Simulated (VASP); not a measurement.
Input for VASP

### KPOINTS
```
Automatic mesh
0
Gamma
10 10 10
0 0 0
```

File POSCAR:
```
ZrC
1
    0.0000000000     2.3500000000     2.3500000000
    2.3500000000     0.0000000000     2.3500000000
    2.3500000000     2.3500000000     0.0000000000
Zr C
1 1
Direct
 -0.0148936170   0.0148936170   0.0361702128
  0.5000000000   0.5000000000   0.5000000000
```

INCAR:
```
SYSTEM = ZrC
PREC = Accurate
ENCUT = 520
EDIFF = 1E-6
NELM = 100
ALGO = Normal
LREAL = .FALSE.
LASPH = .TRUE.
ISMEAR = 1
SIGMA = 0.1
GGA = PE
LMAXMIX = 4
LWAVE = .FALSE.
LCHARG = .FALSE.
ISIF = 2
IBRION = 2
NSW = 2
EDIFFG = -0.01
```

POTCAR, in this order: Zr_sv C (PBE.64 set). Program: vasp_std.

What VASP printed:

File standard output:
```
 POSCAR found type information on POSCAR ZrC
 POSCAR found :  2 types and       2 ions
 Reading from existing POTCAR
 Reading from existing POTCAR
 LDA part: xc-table for (Slater+PW92), standard interpolation
 POSCAR, INCAR and KPOINTS ok, starting setup
 WAVECAR not read
 entering main loop
       N       E                     dE             d eps       ncg     rms          rms(c)
DAV:   1     0.102357392380E+03    0.10236E+03   -0.87136E+03  6768   0.133E+03
DAV:   2    -0.169255214472E+02   -0.11928E+03   -0.11268E+03  7860   0.337E+02
DAV:   3    -0.227212076979E+02   -0.57957E+01   -0.56877E+01 10576   0.639E+01
DAV:   4    -0.229056193250E+02   -0.18441E+00   -0.18429E+00  8392   0.110E+01
DAV:   5    -0.229099343518E+02   -0.43150E-02   -0.43148E-02 10232   0.138E+00    0.215E+01
DAV:   6    -0.195287112015E+02    0.33812E+01   -0.16573E+01  7688   0.285E+01    0.811E+00
DAV:   7    -0.194127675791E+02    0.11594E+00   -0.74343E-01  8236   0.699E+00    0.591E+00
DAV:   8    -0.194060927386E+02    0.66748E-02   -0.13486E-01  7628   0.349E+00    0.139E+00
DAV:   9    -0.194021826794E+02    0.39101E-02   -0.28961E-02  8720   0.115E+00    0.448E-01
DAV:  10    -0.194025397883E+02   -0.35711E-03   -0.19371E-03  7796   0.569E-01    0.329E-01
DAV:  11    -0.194023789479E+02    0.16084E-03   -0.62251E-04  7704   0.202E-01    0.182E-02
DAV:  12    -0.194023769642E+02    0.19836E-05   -0.10190E-05  9804   0.358E-02    0.102E-02
DAV:  13    -0.194023765853E+02    0.37895E-06   -0.27483E-07  4636   0.544E-03
   1 F= -.19402377E+02 E0= -.19402420E+02  d E =-.194024E+02
 curvature:   0.00 expect dE= 0.000E+00 dE for cont linesearch  0.000E+00
 trial: gam= 0.00000 g(F)=  0.723E-01 g(S)=  0.000E+00 ort = 0.000E+00 (trialstep = 0.100E+01)
 search vector abs. value=  0.723E-01
 bond charge predicted
       N       E                     dE             d eps       ncg     rms          rms(c)
DAV:   1    -0.194399313057E+02   -0.37554E-01   -0.95037E+00  6796   0.379E+01    0.534E-01
DAV:   2    -0.194520481030E+02   -0.12117E-01   -0.17085E-01  8392   0.488E+00    0.297E-01
DAV:   3    -0.194507242719E+02    0.13238E-02   -0.46386E-03  8380   0.593E-01    0.102E-01
DAV:   4    -0.194507835757E+02   -0.59304E-04   -0.66331E-04  8492   0.185E-01    0.468E-02
DAV:   5    -0.194507891837E+02   -0.56080E-05   -0.21154E-05  7960   0.490E-02    0.172E-02
DAV:   6    -0.194507913002E+02   -0.21165E-05   -0.30035E-06  7980   0.194E-02    0.202E-03
DAV:   7    -0.194507912937E+02    0.65390E-08   -0.11077E-07  3944   0.409E-03
   2 F= -.19450791E+02 E0= -.19450782E+02  d E =-.484147E-01
 trial-energy change:   -0.048415  1 .order   -0.049943   -0.072271   -0.027615
 step:   2.0793(harm=  1.6184)  dis= 0.08054  next Energy=   -19.463772 (dE=-0.614E-01)
```

**OUTCAR**
```
------------------------ aborting loop because EDIFF is reached ----------------------------------------
  FORCE on cell =-STRESS in cart. coord.  units (eV):
  Direction    XX          YY          ZZ          XY          YZ          ZX
  --------------------------------------------------------------------------------------
  Total        0.3171156      0.2509573      0.2400375     -0.0189836      0.0000000      0.0000000
  in kB       19.5746743     15.4909039     14.8168577     -1.1718076      0.0000000      0.0000000
  external PRESSURE =      16.6274786 kB  Pullay stress =       0.0000000 kB
  volume of cell :       25.96
      direct lattice vectors                 reciprocal lattice vectors
     0.000000000  2.350000000  2.350000000    -0.212765957  0.212765957  0.212765957
     2.350000000  0.000000000  2.350000000     0.212765957 -0.212765957  0.212765957
     2.350000000  2.350000000  0.000000000     0.212765957  0.212765957 -0.212765957
 POSITION                                       TOTAL-FORCE (eV/Angst)
 -----------------------------------------------------------------------------------
      0.08126      2.38442      2.35000        -0.301866     -0.135705      0.000000
      2.38874      2.36558      2.35000         0.301866      0.135705      0.000000
 -----------------------------------------------------------------------------------
    total drift:                                0.000295      0.000148      0.000000
  FREE ENERGIE OF THE ION-ELECTRON SYSTEM (eV)
  ---------------------------------------------------
  free  energy   TOTEN  =       -19.4507912937 eV

  energy  without entropy=      -19.4507628739  energy(sigma->0) =      -19.45078182
```
(Selected blocks of OUTCAR.)

**Question.** From input and log, find the fault in this run and mend it.

**Answer.** The cause: NSW is too small for the relaxation to finish. Convergence was not reached. Against the sound run, the energy per atom (σ→0) increases by 0.004 eV/atom; the pressure rises by 0.18 GPa; the largest force increases by 0.328 eV/Å. To mend it, set NSW = 40.

The mended run (PBE GGA, plane waves, VASP's PBE PAW potentials (set 64)) converges, and its OSZICAR ends with
```
   6 F= -.19458801E+02 E0= -.19458916E+02  d E =-.302871E-04
```

The compound is ZrC in the rock salt structure. In the starting cell atoms are displaced from their ideal sites.
